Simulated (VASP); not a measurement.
Given:

```
CELL_PARAMETERS angstrom
      0.00000     3.21840     3.21840
      3.21840     0.00000     3.21840
      3.21840     3.21840     0.00000
ATOMIC_POSITIONS crystal
  Ti 0.00000 0.00000 0.00000
  Te 0.50000 0.50000 0.50000
```

Level of theory: PBEsol GGA, VASP's PBE PAW potentials (set 64) (plane waves; VASP). Settings: 400 eV cut-off, 9×9×9 Γ-centred mesh, first-order Methfessel-Paxton smearing of 0.10 eV, potentials Ti_sv Te.

Energy and stress use the plane-wave basis of the starting cell.

Problem. The ions, cell shape and volume are relaxed. What does this cell relax into?

Solution. 
```
CELL_PARAMETERS angstrom
      0.00000     2.78248     2.78248
      2.78248     0.00000     2.78248
      2.78248     2.78248     0.00000
ATOMIC_POSITIONS crystal
  Ti 0.00000 0.00000 0.00000
  Te 0.50000 0.50000 0.50000
```
Space group Fm-3m (225), at a tolerance of 0.03 Å.

Problem. How do energy and volume change from the first to the last step?

Solution. The energy (σ→0) changes by -797.2 meV/atom and the volume by -35.4 %, in 3 ionic steps.

```
step  E(σ→0) (eV)  max force (eV/Å)  pressure (GPa)  volume (Å³)
----  -----------  ----------------  --------------  -----------
1        -11.0273             0.000          -14.46        66.67
2        -12.6074             0.000            3.29        41.64
3        -12.6218             0.000            0.06        43.08
```

The structure was generated: TiTe was put into the rock salt type (Fm-3m), which need not be its known phase. This run relaxes it without spin polarisation, so magnetic states, which could lower the energy most in the expanded starting cell, aren't tried. Symmetry was kept, so distortions that lower it aren't found. VASP warned that the highest band is occupied, so more bands are needed.
